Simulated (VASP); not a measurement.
These are PBEsol GGA, VASP's PBE PAW potentials (set 64) (plane waves; VASP 6.6.1) values and carry that method's errors.

VASP ran on this input.

### KPOINTS
```
Automatic mesh
0
Gamma
14 14 7
0 0 0
```

**INCAR**
```
ALGO = Normal
EDIFF = 1E-7
ENCUT = 530
GGA = PS
IBRION = 6
ISIF = 3
ISMEAR = 1
LASPH = .True.
LCHARG = .False.
LREAL = .False.
LWAVE = .False.
NELM = 100
NFREE = 2
NSW = 1
POTIM = 0.015
PREC = Accurate
SIGMA = 0.1
SYSTEM = P
```

### POSCAR
```
P
2.6398770
  0.9999998860  -0.0000000084   0.0000000000
 -0.4999997684   0.8660252969   0.0000000000
  0.0000000000   0.0000000000   1.7585568525
P
2
Cartesian
 -0.0000003836   0.5773504838   0.4396392131
  0.5000005012   0.2886748047   1.3189176393
```

POTCAR, in this order: P (PBE.64 set). Program: vasp_std.

The run wrote:

OSZICAR:
```
...
DAV:   2    -0.101891179417E+02    0.54225E-02   -0.16896E-02  8045   0.105E+00    0.279E-01
DAV:   3    -0.101861726700E+02    0.29453E-02   -0.73349E-03  7837   0.529E-01    0.526E-02
DAV:   4    -0.101861779835E+02   -0.53136E-05   -0.22723E-04  8026   0.127E-01    0.361E-02
DAV:   5    -0.101861728405E+02    0.51430E-05   -0.38839E-06  9437   0.153E-02    0.108E-02
DAV:   6    -0.101861714656E+02    0.13749E-05   -0.10724E-06  8000   0.690E-03    0.171E-03
DAV:   7    -0.101861714249E+02    0.40783E-07   -0.70085E-08  4136   0.205E-03
   8 F= -.10186171E+02 E0= -.10186107E+02  d E =-.193275E-03
       N       E                     dE             d eps       ncg     rms          rms(c)
DAV:   1    -0.101931050351E+02   -0.69336E-02   -0.31719E-01  7571   0.333E+00    0.463E-01
DAV:   2    -0.101884299151E+02    0.46751E-02   -0.10802E-02  8336   0.795E-01    0.253E-01
DAV:   3    -0.101861492665E+02    0.22806E-02   -0.59981E-03  8081   0.472E-01    0.357E-02
DAV:   4    -0.101861715130E+02   -0.22247E-04   -0.31799E-04  7748   0.148E-01    0.260E-02
DAV:   5    -0.101861719119E+02   -0.39881E-06   -0.53658E-06  9626   0.164E-02    0.706E-03
DAV:   6    -0.101861713720E+02    0.53991E-06   -0.17538E-06  7828   0.856E-03    0.289E-03
DAV:   7    -0.101861713458E+02    0.26117E-07   -0.13334E-07  4262   0.277E-03
   9 F= -.10186171E+02 E0= -.10186107E+02  d E =-.193273E-03
       N       E                     dE             d eps       ncg     rms          rms(c)
DAV:   1    -0.101869303418E+02   -0.75897E-03   -0.25940E-01  7061   0.324E+00    0.261E-01
DAV:   2    -0.101866339226E+02    0.29642E-03   -0.69247E-03  8346   0.682E-01    0.161E-01
DAV:   3    -0.101869083701E+02   -0.27445E-03   -0.25149E-03  8275   0.307E-01    0.230E-02
DAV:   4    -0.101869420774E+02   -0.33707E-04   -0.13419E-04  7631   0.968E-02    0.160E-02
DAV:   5    -0.101870357036E+02   -0.93626E-04   -0.13518E-05  7889   0.227E-02    0.235E-03
DAV:   6    -0.101870509981E+02   -0.15295E-04   -0.13696E-06  7733   0.860E-03    0.117E-03
DAV:   7    -0.101870520713E+02   -0.10732E-05   -0.24410E-08  3908   0.127E-03    0.208E-04
DAV:   8    -0.101870527041E+02   -0.63272E-06   -0.19969E-09  3805   0.391E-04    0.564E-05
DAV:   9    -0.101870527264E+02   -0.22344E-07   -0.27685E-10  3709   0.154E-04
  10 F= -.10187053E+02 E0= -.10187171E+02  d E =0.356235E-03
       N       E                     dE             d eps       ncg     rms          rms(c)
DAV:   1    -0.101906844477E+02   -0.36317E-02   -0.26413E-01  7178   0.302E+00    0.377E-01
DAV:   2    -0.101883735635E+02    0.23109E-02   -0.70381E-03  8497   0.637E-01    0.216E-01
DAV:   3    -0.101870470627E+02    0.13265E-02   -0.33295E-03  8207   0.349E-01    0.299E-02
DAV:   4    -0.101870529342E+02   -0.58715E-05   -0.14219E-04  7322   0.988E-02    0.221E-02
DAV:   5    -0.101870533551E+02   -0.42092E-06   -0.89021E-07  9597   0.834E-03    0.916E-03
DAV:   6    -0.101870527282E+02    0.62692E-06   -0.18795E-06  7352   0.833E-03    0.299E-03
DAV:   7    -0.101870527329E+02   -0.47111E-08   -0.75883E-08  3877   0.237E-03
  11 F= -.10187053E+02 E0= -.10187171E+02  d E =0.356187E-03
       N       E                     dE             d eps       ncg     rms          rms(c)
DAV:   1    -0.101881855904E+02   -0.11329E-02   -0.24373E-01  7034   0.292E+00    0.244E-01
DAV:   2    -0.101876086298E+02    0.57696E-03   -0.60373E-03  8323   0.592E-01    0.149E-01
DAV:   3    -0.101870585768E+02    0.55005E-03   -0.17262E-03  8259   0.256E-01    0.219E-02
DAV:   4    -0.101870606205E+02   -0.20438E-05   -0.80076E-05  7411   0.738E-02    0.154E-02
DAV:   5    -0.101870734305E+02   -0.12810E-04   -0.70524E-06  8519   0.162E-02    0.429E-03
DAV:   6    -0.101870770568E+02   -0.36262E-05   -0.16405E-06  8007   0.824E-03    0.177E-03
DAV:   7    -0.101870772826E+02   -0.22581E-06   -0.61785E-08  3871   0.205E-03    0.507E-04
DAV:   8    -0.101870774410E+02   -0.15836E-06   -0.26011E-09  3757   0.525E-04    0.667E-05
DAV:   9    -0.101870774452E+02   -0.42340E-08   -0.45204E-10  3685   0.182E-04
  12 F= -.10187077E+02 E0= -.10187191E+02  d E =0.341612E-03
       N       E                     dE             d eps       ncg     rms          rms(c)
DAV:   1    -0.101905379031E+02   -0.34605E-02   -0.32514E-01  7056   0.313E+00    0.375E-01
DAV:   2    -0.101884090211E+02    0.21289E-02   -0.84890E-03  8288   0.682E-01    0.217E-01
DAV:   3    -0.101870751119E+02    0.13339E-02   -0.34331E-03  8122   0.354E-01    0.312E-02
DAV:   4    -0.101870781059E+02   -0.29940E-05   -0.14439E-04  7336   0.998E-02    0.226E-02
DAV:   5    -0.101870783270E+02   -0.22111E-06   -0.89910E-07  9473   0.841E-03    0.103E-02
DAV:   6    -0.101870773282E+02    0.99878E-06   -0.27575E-06  7318   0.100E-02    0.335E-03
DAV:   7    -0.101870773354E+02   -0.72129E-08   -0.11568E-07  4557   0.290E-03
  13 F= -.10187077E+02 E0= -.10187191E+02  d E =0.341634E-03
       N       E                     dE             d eps       ncg     rms          rms(c)
DAV:   1    -0.101881533929E+02   -0.10761E-02   -0.22280E-01  7494   0.302E+00    0.171E-01
DAV:   2    -0.101880143531E+02    0.13904E-03   -0.47897E-03  9175   0.583E-01    0.103E-01
DAV:   3    -0.101876534451E+02    0.36091E-03   -0.61699E-04  8935   0.153E-01    0.199E-02
DAV:   4    -0.101876539124E+02   -0.46734E-06   -0.71058E-05  9183   0.591E-02    0.281E-03
DAV:   5    -0.101876538888E+02    0.23668E-07   -0.11491E-06  8410   0.871E-03    0.523E-04
DAV:   6    -0.101876538849E+02    0.38737E-08   -0.22209E-08  4527   0.133E-03
  14 F= -.10187654E+02 E0= -.10187888E+02  d E =0.701152E-03
       N       E                     dE             d eps       ncg     rms          rms(c)
DAV:   1    -0.101874499997E+02    0.20389E-03   -0.17505E-01  7496   0.265E+00    0.766E-02
DAV:   2    -0.101876658572E+02   -0.21586E-03   -0.25323E-03  9064   0.434E-01    0.309E-02
DAV:   3    -0.101876570347E+02    0.88225E-05   -0.20445E-05  8491   0.342E-02    0.146E-02
DAV:   4    -0.101876539724E+02    0.30623E-05   -0.82188E-06  9280   0.174E-02    0.109E-03
DAV:   5    -0.101876539868E+02   -0.14349E-07   -0.35925E-07  7814   0.519E-03
  15 F= -.10187654E+02 E0= -.10187888E+02  d E =0.701115E-03
       N       E                     dE             d eps       ncg     rms          rms(c)
DAV:   1    -0.101865827547E+02    0.10712E-02   -0.20611E-01  2616   0.314E+00    0.132E-01
DAV:   2    -0.101872309387E+02   -0.64818E-03   -0.66637E-03  3171   0.728E-01    0.219E-02
DAV:   3    -0.101872360303E+02   -0.50917E-05   -0.35528E-05  3315   0.541E-02    0.133E-02
DAV:   4    -0.101872439251E+02   -0.78948E-05   -0.77515E-06  3188   0.187E-02    0.338E-03
DAV:   5    -0.101872468564E+02   -0.29313E-05   -0.27648E-06  2836   0.109E-02    0.214E-03
DAV:   6    -0.101872470444E+02   -0.18795E-06   -0.49788E-07  2758   0.502E-03    0.895E-04
DAV:   7    -0.101872474932E+02   -0.44880E-06   -0.29262E-08  1496   0.154E-03    0.373E-04
DAV:   8    -0.101872476876E+02   -0.19436E-06   -0.33607E-09  1447   0.500E-04    0.800E-05
DAV:   9    -0.101872477083E+02   -0.20756E-07   -0.63590E-10  1431   0.225E-04
  16 F= -.10187248E+02 E0= -.10187398E+02  d E =0.450038E-03
       N       E                     dE             d eps       ncg     rms          rms(c)
DAV:   1    -0.101860812132E+02    0.11665E-02   -0.37407E-01  2600   0.399E+00    0.213E-01
DAV:   2    -0.101872499747E+02   -0.11688E-02   -0.12210E-02  2894   0.931E-01    0.422E-02
DAV:   3    -0.101872479632E+02    0.20115E-05   -0.79464E-05  3250   0.781E-02    0.239E-02
DAV:   4    -0.101872479905E+02   -0.27339E-07   -0.11351E-05  2873   0.247E-02    0.101E-02
DAV:   5    -0.101872477600E+02    0.23050E-06   -0.25648E-06  2873   0.102E-02    0.172E-03
DAV:   6    -0.101872477373E+02    0.22716E-07   -0.33748E-07  2749   0.439E-03
  17 F= -.10187248E+02 E0= -.10187398E+02  d E =0.450077E-03
```

**OUTCAR**
```
------------------------ aborting loop because EDIFF is reached ----------------------------------------
  FORCE on cell =-STRESS in cart. coord.  units (eV):
  Direction    XX          YY          ZZ          XY          YZ          ZX
  --------------------------------------------------------------------------------------
  Total       -0.0252773     -0.0252773      0.3843037     -0.0000000      0.0000000      0.0000000
  in kB       -1.4454530     -1.4454530     21.9759226     -0.0000003      0.0000000      0.0000000
  external PRESSURE =       6.3616722 kB  Pullay stress =       0.0000000 kB
  volume of cell :       28.02
      direct lattice vectors                 reciprocal lattice vectors
     2.639876699 -0.000000022  0.000000000     0.378805573  0.218703425  0.000000000
    -1.319937888  2.286200263  0.000000000     0.000000004  0.437407003  0.000000000
     0.000000000  0.000000000  4.642373788     0.000000000  0.000000000  0.215407041
 POSITION                                       TOTAL-FORCE (eV/Angst)
 -----------------------------------------------------------------------------------
     -0.00000      1.52413      1.14559         0.000000      0.000000      0.029830
      1.31994      0.76207      3.48178        -0.000000      0.000000     -0.029830
 -----------------------------------------------------------------------------------
    total drift:                               -0.000062      0.000036     -0.000085
  FREE ENERGIE OF THE ION-ELECTRON SYSTEM (eV)
  ---------------------------------------------------
  free  energy   TOTEN  =       -10.1872477373 eV

  energy  without entropy=      -10.1876978145  energy(sigma->0) =      -10.18739776

   1 f  =    5.602945 THz    35.204340 2PiTHz  186.894117 cm-1    23.171907 meV
             X         Y         Z           dx          dy          dz
     -0.000001  1.524134  1.160593     0.000000    0.000000   -0.707107
      1.319940  0.762066  3.481780    -0.000000    0.000000    0.707107

   2 f  =    0.000000 THz     0.000000 2PiTHz    0.000002 cm-1     0.000000 meV
             X         Y         Z           dx          dy          dz
     -0.000001  1.524134  1.160593    -0.274957   -0.651459    0.000000
      1.319940  0.762066  3.481780    -0.274957   -0.651459    0.000000

   3 f  =    0.000000 THz     0.000000 2PiTHz    0.000000 cm-1     0.000000 meV
             X         Y         Z           dx          dy          dz
     -0.000001  1.524134  1.160593    -0.000000   -0.000000    0.707107
      1.319940  0.762066  3.481780     0.000000    0.000000    0.707107

   4 f/i=    0.000000 THz     0.000000 2PiTHz    0.000001 cm-1     0.000000 meV
             X         Y         Z           dx          dy          dz
     -0.000001  1.524134  1.160593    -0.651459    0.274957    0.000000
      1.319940  0.762066  3.481780    -0.651459    0.274957    0.000000

   5 f/i=    4.920596 THz    30.917014 2PiTHz  164.133400 cm-1    20.349939 meV
             X         Y         Z           dx          dy          dz
     -0.000001  1.524134  1.160593    -0.481196    0.518122   -0.000000
      1.319940  0.762066  3.481780     0.481196   -0.518122    0.000000

   6 f/i=    4.920597 THz    30.917020 2PiTHz  164.133432 cm-1    20.349943 meV
             X         Y         Z           dx          dy          dz
     -0.000001  1.524134  1.160593    -0.518122   -0.481196   -0.000000
      1.319940  0.762066  3.481780     0.518122    0.481196    0.000000

 ELASTIC MODULI CONTR FROM IONIC RELAXATION (kBar)
 Direction    XX          YY          ZZ          XY          YZ          ZX
 --------------------------------------------------------------------------------
 XX          -0.0000      0.0000     -0.0000     -0.0000     -0.0000      0.0000
 YY           0.0000     -0.0000      0.0000      0.0000      0.0000      0.0000
 ZZ          -0.0000      0.0000     -0.0000     -0.0000     -0.0000      0.0000
 XY          -0.0000      0.0000     -0.0000     -0.0000     -0.0000      0.0000
 YZ          -0.0000      0.0000     -0.0000     -0.0000     -0.0000      0.0000
 ZX           0.0000      0.0000      0.0000      0.0000      0.0000      0.0000
 --------------------------------------------------------------------------------

 TOTAL ELASTIC MODULI (kBar)
 Direction    XX          YY          ZZ          XY          YZ          ZX
 --------------------------------------------------------------------------------
 XX        1721.4312    981.4063    374.3346      0.0003      0.0000      0.0000
 YY         981.4063   1721.4311    374.3346      0.0003      0.0000      0.0000
 ZZ         374.3346    374.3346   2005.1673      0.0001      0.0000      0.0000
 XY           0.0003      0.0003      0.0001    370.0124     -0.0000     -0.0000
 YZ          -0.0000     -0.0000      0.0000     -0.0000    166.0130      0.0000
 ZX           0.0000      0.0000      0.0000     -0.0000      0.0000    166.0131
 --------------------------------------------------------------------------------
```
(Selected blocks of OUTCAR.)

Finite-difference elastic constants of metals are sensitive to mesh and smearing; shear constants can be off by tens of GPa.

The structure was generated: P was put into the hcp type (P6_3/mmc), which need not be its known phase. It was relaxed first with its symmetry held, though a stress of about 2 GPa remains along c. Two in-plane optical modes at Γ are imaginary (164i cm⁻¹), so this is a saddle point and not a stable phase. The ionic-relaxation part of the moduli is printed as zero, so the total moduli are clamped-ion values. That zero does not mean that the atoms would stay put: in hcp, in-plane strain couples by symmetry to the in-plane optical modes, which are unstable here.
